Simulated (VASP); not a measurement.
# TiP4W3 in VASP: a series of runs, part 2 of 2

VASP 6.6.1. The steps go on from the part before.

## (3) Single point, PBE

Contents of INCAR:

```
SYSTEM = TiP4W3
  PREC = Accurate
  ENCUT = 400
  EDIFF = 1E-6
  ISMEAR = -1
  SIGMA = 0.05
  LREAL = Auto
  LASPH = .True.
  NELM = 120
  ALGO = Normal
  ISIF = 2
  LWAVE = .False.
  LCHARG = .False.
  GGA = PE
  ISYM = -1
  NBANDS = 88
  GGA_COMPAT = .False.
```

Contents of KPOINTS:

```
explicit points
1
Reciprocal
  0.25000000   0.25000000   0.25000000 1
```

Contents of POSCAR:

```
TiP4W3
1.0
    6.4402430000     -0.2009890000      0.1779060000
   -0.2009890000      6.6150230000      0.0195660000
    0.1779060000      0.0195660000      6.4856700000
Ti P W
2 8 6
Direct
    0.8299572070      0.0264843022      0.6379434108
    0.9410580551     -0.0088834276      0.1398546239
    0.2397709906      0.2827842227      0.1375955524
    0.1464543371      0.9148374249      0.4502250632
    0.5913182069      0.8219748390      0.3841352063
    0.5711095240     -0.0385013092      1.0196145511
    0.6752970782      0.5746684596      0.1274254834
    0.8012794928      0.2982222350      0.3283461160
    0.5895956847      0.2961528048      0.7474001706
    0.2362270592      0.6500799368      0.7817288460
    0.2511099568      0.6947455559      0.1559085862
    0.4739529782      0.4554418992      0.4244964275
    0.6012285237      0.6803614338      0.7689250126
    0.9438879027      0.5608860826      0.5445542838
    0.2752761779      0.0307608684      0.8390898472
    0.9609058999      0.4150041082      0.9506692608
```

Potentials or basis: VASP PAW PBE potentials, release 64 (Ti_sv, P, W_sv).

Command:

```sh
> cat potpaw_PBE.64/Ti_sv/POTCAR potpaw_PBE.64/P/POTCAR potpaw_PBE.64/W_sv/POTCAR > POTCAR
> mpirun -np 1 vasp_std > vasp.out
```

It took 2 min on 1 thread of Intel Xeon 8259CL, shared host; peak memory 0.27 GiB.

The run converged. Its results:

| Property | Result |
| --- | --- |
| Free energy | -137.8484 eV |
| Pressure | -11.6 GPa |
| Largest force | 1.352 eV/Å |

Forces on the atoms (eV/Å):
```
Ti   0.309  0.325 -0.655
Ti  -0.249  0.039  0.038
P    0.219  0.142  0.453
P   -0.380 -0.188  0.412
P   -0.093 -0.493  0.677
P    0.132 -0.117  0.187
P    0.180 -0.079 -0.585
P   -0.047 -1.032 -0.369
P   -0.176  0.279 -0.055
P   -1.155  0.284 -0.643
W    0.245 -0.261  0.589
W    0.264  0.409 -0.583
W    1.086 -0.126  0.631
W    0.366  0.320  1.122
W   -0.110 -0.122 -0.603
W   -0.590  0.621 -0.616
```

Stress tensor (GPa, compression positive):
```
-11.72  -4.53  -0.42
 -4.53  -9.97  -3.10
 -0.42  -3.10 -13.07
```

Levels at points of the mesh, in eV from the Fermi level:
```csv
k point,band 70,band 71,band 72,band 73,band 74,band 75,band 76,band 77,band 78,band 79
"(0.25, 0.25, 0.25)",-0.96,-0.73,-0.48,-0.36,-0.18,0.18,0.30,0.65,0.77,1.03
```

Caveat: the atoms stand as in a frame of molecular dynamics; spin-orbit coupling is left out, which moves the levels of the heavy elements.

## (4) Single point, PBE

Contents of INCAR:

```
  ALGO = Normal
  EDIFF = 1E-6
  ENCUT = 400
  GGA = PE
  GGA_COMPAT = F
  ISIF = 2
  ISMEAR = -1
  ISYM = -1
  LASPH = T
  LCHARG = F
  LREAL = Auto
  LWAVE = F
  NBANDS = 88
  NELM = 120
  PREC = Accurate
  SIGMA = 0.05
```

KPOINTS is that of step 3.

Contents of POSCAR:

```
TiP4W3
1.0
    6.4402430000     -0.2009890000      0.1779060000
   -0.2009890000      6.6150230000      0.0195660000
    0.1779060000      0.0195660000      6.4856700000
Ti P W
2 8 6
Direct
    0.8313216515      0.0366477020      0.6287496652
    0.9300315074     -0.0239014200      0.1348024907
    0.2369094522      0.3125499102      0.1509429304
    0.1264676251      0.9090826726      0.4586432148
    0.6071573699      0.8107711600      0.4118921426
    0.5793749206     -0.0459086680      1.0119534257
    0.6922955641      0.5906136831      0.1164108748
    0.7934314280      0.2787853651      0.3273222464
    0.5625792310      0.2967501015      0.7296580873
    0.2332466031      0.6587634539      0.7737198569
    0.2361247798      0.6993511903      0.1525745959
    0.4894980140      0.4570011480      0.3998574830
    0.6022003210      0.6750106963      0.7776428172
    0.9403576555      0.5563618086      0.5526109031
    0.2799919434      0.0294142039      0.8525332364
    0.9467500516      0.4337028705      0.9344210629
```

Potentials or basis: VASP PAW PBE potentials, release 64 (Ti_sv, P, W_sv).

Command:

```sh
> cat potpaw_PBE.64/Ti_sv/POTCAR potpaw_PBE.64/P/POTCAR potpaw_PBE.64/W_sv/POTCAR > POTCAR
> mpirun -np 1 vasp_std > vasp.out
```

OUTCAR:

```text
EDIFF = 1E-6
   ENCUT = 400
   GGA = PE
   ISIF = 2
   ISMEAR = -1
   ISYM = -1
   LASPH = T
   LREAL = Auto
   NELM = 120
   PREC = Accurate

 ion  position               nearest neighbor table
   1  0.831  0.037  0.629-   4 2.35   5 2.51   8 2.55   9 2.58  13 2.87   6 2.92
   2  0.930  0.976  0.135-   6 2.43   8 2.54   4 2.56  11 2.78  15 2.83   5 2.84   3 2.89   7 2.90

   3  0.237  0.313  0.151-  12 2.51  11 2.56  16 2.56  15 2.72   2 2.89
[... 257 lines left out ...]
  Total      -12.0532338    -12.8883677    -13.5341910     -6.5025132     -7.2695827     -1.8245093
  in kB      -70.0121336    -74.8630730    -78.6143873    -37.7703473    -42.2259292    -10.5978021
  external PRESSURE =     -74.4965313 kB  Pullay stress =       0.0000000 kB

 VOLUME and BASIS-vectors are now :
 -----------------------------------------------------------------------------
  energy-cutoff  :      400.00
  volume of cell :      275.83
      direct lattice vectors                 reciprocal lattice vectors
     6.440243000 -0.200989000  0.177906000     0.155539781  0.004738539 -0.004280849
    -0.200989000  6.615023000  0.019566000     0.004738539  0.151316763 -0.000586474
     0.177906000  0.019566000  6.485670000    -0.004280849 -0.000586474  0.154305270

 POSITION                                       TOTAL-FORCE (eV/Angst)
 -----------------------------------------------------------------------------------
      5.45841      0.08764      4.22648        -0.514243      0.565828      0.529761
      5.81743      6.27263      1.05884         0.210594      0.448855      0.176951
      1.48979      2.02286      1.02723        -0.004038     -0.597162     -0.175441
      0.71336      5.99716      3.01489         1.000313     -0.596493     -0.311564
      3.82056      5.24930      2.79528        -0.178781     -0.219331     -0.076425
      3.54168      6.19512      0.19927        -0.114149      0.348562      0.974894
[... 8 lines left out ...]
      1.94898      0.15498      5.57964        -1.583948      0.416660     -0.631702
      6.17637      2.69695      6.23727         1.528534     -0.831496      0.318448
 -----------------------------------------------------------------------------------
    total drift:                                0.004436      0.008657      0.000521

  FREE ENERGIE OF THE ION-ELECTRON SYSTEM (eV)
  ---------------------------------------------------
  free  energy   TOTEN  =      -137.7130828748 eV

  energy  without entropy=     -137.6874432007  energy(sigma->0) =     -137.70026304
```

OSZICAR:

```text
N       E                     dE             d eps       ncg     rms          rms(c)
DAV:   1     0.166646288648E+04    0.16665E+04   -0.69025E+04   184   0.151E+03
DAV:   2     0.372549053269E+02   -0.16292E+04   -0.15870E+04   176   0.493E+02
DAV:   3    -0.132487340000E+03   -0.16974E+03   -0.16291E+03   232   0.144E+02
[... 11 lines left out ...]
DAV:  15    -0.137713073627E+03    0.10896E-03   -0.20181E-03   240   0.207E-01    0.807E-02
DAV:  16    -0.137713070840E+03    0.27870E-05   -0.34156E-04   248   0.101E-01    0.510E-02
DAV:  17    -0.137713081241E+03   -0.10402E-04   -0.64288E-05   232   0.447E-02    0.252E-02
DAV:  18    -0.137713083112E+03   -0.18708E-05   -0.27867E-05   240   0.262E-02    0.927E-03
DAV:  19    -0.137713082875E+03    0.23750E-06   -0.67010E-06   184   0.137E-02
   1 F= -.13771308E+03 E0= -.13770026E+03  d E =-.256397E-01
```

stdout:

```text
POSCAR found type information on POSCAR TiP W
 POSCAR found :  3 types and      16 ions
 scaLAPACK will be used
 LDA part: xc-table for (Slater+PW92), standard interpolation
 POSCAR, INCAR and KPOINTS ok, starting setup
 FFT: planning ... GRIDC
 FFT: planning ... GRID_SOFT
 FFT: planning ... GRID
 WAVECAR not read
 entering main loop
```

Run time: 1.7 min. Hardware: 1 thread of Intel Xeon 8259CL, shared host; peak memory 0.27 GiB.

Results:

- Free energy: -137.7131 eV
- Pressure: -7.4 GPa
- Largest force: 1.769 eV/Å

Forces on the atoms (eV/Å):
```
Ti  -0.514  0.566  0.530
Ti   0.211  0.449  0.177
P   -0.004 -0.597 -0.175
P    1.000 -0.596 -0.312
P   -0.179 -0.219 -0.076
P   -0.114  0.349  0.975
P   -0.201  0.014  0.507
P    0.492 -0.328 -0.528
P    0.298 -0.046  0.426
P   -0.500 -0.069 -0.045
W    0.622  0.370  0.261
W   -1.605  0.266  0.507
W    0.537 -0.089 -1.076
W    0.014  0.346 -0.858
W   -1.584  0.417 -0.632
W    1.529 -0.831  0.318
```

Caveat: the atoms stand as in a frame of molecular dynamics; spin-orbit coupling is left out, which moves the levels of the heavy elements.

## (5) Overview

| cell | pressure (GPa) | largest force (eV/Å) |
| --- | --- | --- |
| as given, atomic positions A | -10.9 | 1.38 |
| as given, atomic positions B | -11.6 | 1.35 |
| as given, atomic positions C | -7.4 | 1.77 |

Alike in all rows: task single point; level PBE; potentials or basis VASP PAW PBE potentials, release 64 (Ti_sv, P, W_sv); no spin polarisation; k mesh 1 × 1 × 1, shifted; cutoff (eV) 400; smearing fermi-dirac 0.05 eV.

Caveats: the atoms stand as in a frame of molecular dynamics; spin-orbit coupling is left out, which moves the levels of the heavy elements.

Absolute energies hang on the potentials; compare differences alone.
